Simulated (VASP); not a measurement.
Calculation: rev-vdW-DF2, VASP's PBE PAW potentials (set 64) (plane waves; VASP 6.6.1).

VASP ran on this input.

**POSCAR**
```
Tb
1.0
  1.8253867558  -3.1616621497   0.0000000000
  1.8253867558   3.1616621497   0.0000000000
  0.0000000000   0.0000000000   5.7056303554
Tb
2
Cart
  1.8253867558   1.0538894910   1.4264075889
  1.8253867558  -1.0538894910   4.2792227666
```

**KPOINTS**
```
Automatic mesh
0
Gamma
12 12 7
0 0 0
```

INCAR:
```
# general
SYSTEM   = Tb
PREC     = Accurate
ENCUT    = 520
LREAL    = .FALSE.
LASPH    = .TRUE.

# electronic loop
EDIFF    = 1E-7
NELM     = 100
ALGO     = Normal
LMAXMIX  = 6

# smearing
ISMEAR   = 1
SIGMA    = 0.1

# functional
GGA      = MK
LUSE_VDW = .TRUE.
AGGAC    = 0.0
PARAM1   = 0.1234568
PARAM2   = 0.7114
ZAB_VDW  = -1.8867

# ions
IBRION   = 2
NSW      = 30
ISIF     = 4
EDIFFG   = -0.01

# output
LWAVE    = .FALSE.
LCHARG   = .FALSE.
```

POTCAR, in this order: Tb_3 (PBE.64 set). Program: vasp_std.

Output of the run:

OSZICAR:
```
       N       E                     dE             d eps       ncg     rms          rms(c)
DAV:   1     0.480802110655E+02    0.48080E+02   -0.89136E+03  1976   0.123E+03
DAV:   2    -0.210743490613E+01   -0.50188E+02   -0.49104E+02  2061   0.259E+02
DAV:   3    -0.449534225546E+01   -0.23879E+01   -0.22327E+01  2705   0.319E+01
DAV:   4    -0.455222830312E+01   -0.56886E-01   -0.56283E-01  2338   0.506E+00
DAV:   5    -0.455374246564E+01   -0.15142E-02   -0.15135E-02  2903   0.666E-01    0.228E+01
DAV:   6    -0.456057476189E+01   -0.68323E-02   -0.20128E-02  2409   0.119E+00    0.136E+01
DAV:   7    -0.457211140322E+01   -0.11537E-01   -0.38429E-02  2339   0.167E+00    0.214E-01
DAV:   8    -0.457198991758E+01    0.12149E-03   -0.19151E-03  2396   0.345E-01    0.698E-02
DAV:   9    -0.457202314848E+01   -0.33231E-04   -0.23432E-04  2386   0.115E-01    0.364E-02
DAV:  10    -0.457201775365E+01    0.53948E-05   -0.40527E-05  2351   0.469E-02    0.447E-02
DAV:  11    -0.457201966856E+01   -0.19149E-05   -0.67970E-06  2351   0.180E-02    0.161E-03
DAV:  12    -0.457201985347E+01   -0.18491E-06   -0.35593E-07  2464   0.461E-03    0.491E-03
DAV:  13    -0.457201976076E+01    0.92708E-07   -0.62923E-08  1403   0.196E-03
   1 F= -.45720198E+01 E0= -.45719000E+01  d E =-.457202E+01
       N       E                     dE             d eps       ncg     rms          rms(c)
DAV:   1    -0.457218229432E+01   -0.16244E-03   -0.58640E-03  2036   0.563E-01    0.491E-02
DAV:   2    -0.457210376022E+01    0.78534E-04   -0.10028E-04  2351   0.852E-02    0.293E-02
DAV:   3    -0.457207038397E+01    0.33376E-04   -0.42260E-05  2497   0.496E-02    0.159E-02
DAV:   4    -0.457207040200E+01   -0.18027E-07   -0.65574E-06  2495   0.187E-02    0.738E-03
DAV:   5    -0.457207040177E+01    0.22715E-09   -0.14582E-07  1682   0.293E-03
   2 F= -.45720704E+01 E0= -.45719471E+01  d E =-.506410E-04
       N       E                     dE             d eps       ncg     rms          rms(c)
DAV:   1    -0.457239085007E+01   -0.32045E-03   -0.16462E-02  1986   0.944E-01    0.822E-02
DAV:   2    -0.457216911782E+01    0.22173E-03   -0.28227E-04  2301   0.143E-01    0.493E-02
DAV:   3    -0.457207555639E+01    0.93561E-04   -0.11832E-04  2474   0.827E-02    0.272E-02
DAV:   4    -0.457207555118E+01    0.52103E-08   -0.18371E-05  2495   0.313E-02    0.124E-02
DAV:   5    -0.457207555683E+01   -0.56546E-08   -0.44571E-07  2315   0.494E-03
   3 F= -.45720756E+01 E0= -.45719377E+01  d E =-.557961E-04
```

**OUTCAR**
```
------------------------ aborting loop because EDIFF is reached ----------------------------------------
  FORCE on cell =-STRESS in cart. coord.  units (eV):
  Direction    XX          YY          ZZ          XY          YZ          ZX
  --------------------------------------------------------------------------------------
  Total       -0.9437824     -0.9437821     -0.9666041      0.0000000     -0.0000000      0.0000000
  in kB      -22.9603478    -22.9603420    -23.5155540      0.0000000     -0.0000000      0.0000000
  external PRESSURE =     -23.1454146 kB  Pullay stress =       0.0000000 kB
  volume of cell :       65.86
      direct lattice vectors                 reciprocal lattice vectors
     1.822824092 -3.157223543  0.000000000     0.274299644 -0.158366993 -0.000000000
     1.822824092  3.157223543  0.000000000     0.274299644  0.158366993  0.000000000
     0.000000000 -0.000000000  5.721684343    -0.000000000  0.000000000  0.174773710
 POSITION                                       TOTAL-FORCE (eV/Angst)
 -----------------------------------------------------------------------------------
      1.82282      1.05241      1.43042         0.000000     -0.000000     -0.000000
      1.82282     -1.05241      4.29126         0.000000      0.000000      0.000000
 -----------------------------------------------------------------------------------
    total drift:                               -0.000004      0.000112     -0.000012
  FREE ENERGIE OF THE ION-ELECTRON SYSTEM (eV)
  ---------------------------------------------------
  free  energy   TOTEN  =        -4.5720755568 eV

  energy  without entropy=       -4.5716619642  energy(sigma->0) =       -4.57193769

 reached required accuracy - stopping structural energy minimisation
```
(Selected blocks of OUTCAR.)

CONTCAR:
```
Tb
   1.00000000000000
     1.8228240917817988   -3.1572235430435485    0.0000000000000000
     1.8228240917817988    3.1572235430435485    0.0000000000000000
     0.0000000000000000   -0.0000000000000000    5.7216843428778335
  Tb
     2
Direct
     0.3333330000000032    0.6666669999999968    0.2500000000000000
     0.6666669999999968    0.3333330000000032    0.7500000000000000
```

**OUTCAR**
```
 val. band max:        2.9992273711   @ k =   0.2500   0.2500   0.4286

 cond. band min:       3.0057511189   @ k =   0.2500   0.1667   0.4286


 Fermi energy:         3.0049153027

 k-point     1 :       0.0000    0.0000    0.0000
  band No.  band energies     occupation
      1     -19.9768      2.00000
      2     -19.4100      2.00000
      3     -19.4100      2.00000
      4     -19.3020      2.00000
      5     -19.3020      2.00000
      6     -19.2578      2.00000
      7      -1.8734      2.00000
      8       0.9138      2.00000
      9       4.3572     -0.00000
     10       4.7124     -0.00000
     11       4.7124     -0.00000
     12       5.0464      0.00000
     13       5.3856      0.00000

 k-point     2 :       0.0833    0.0000    0.0000
  band No.  band energies     occupation
      1     -19.9621      2.00000
      2     -19.4404      2.00000
      3     -19.4204      2.00000
      4     -19.3343      2.00000
      5     -19.3059      2.00000
      6     -19.2648      2.00000
      7      -1.7110      2.00000
      8       1.0711      2.00000
      9       4.1384     -0.00000
     10       4.3311     -0.00000
     11       4.8664     -0.00000
     12       5.1939      0.00000
     13       5.3411      0.00000

 k-point     3 :       0.1667    0.0000    0.0000
  band No.  band energies     occupation
      1     -19.9200      2.00000
      2     -19.5236      2.00000
      3     -19.4478      2.00000
      4     -19.4200      2.00000
      5     -19.3174      2.00000
      6     -19.2860      2.00000
      7      -1.2482      2.00000
      8       1.4879      2.00000
      9       3.6089     -0.00000
     10       3.7691     -0.00000
     11       4.7907     -0.00000
     12       5.3049      0.00000
     13       5.3207      0.00000

 k-point     4 :       0.2500    0.0000    0.0000
  band No.  band energies     occupation
      1     -19.8562      2.00000
      2     -19.6373      2.00000
      3     -19.5320      2.00000
...
```

The 4f electrons are frozen in the core of the lanthanide potential, so the 4f levels and their magnetism are missing. The run has no spin polarisation, so the moment that the 4f shell induces in the conduction electrons is missing too.

The crystal is elemental Tb, a metal, in the hcp structure. This cell is one point of a volume scan, at 1.06 of the reference volume. Symmetry was kept, so distortions that lower it aren't found.
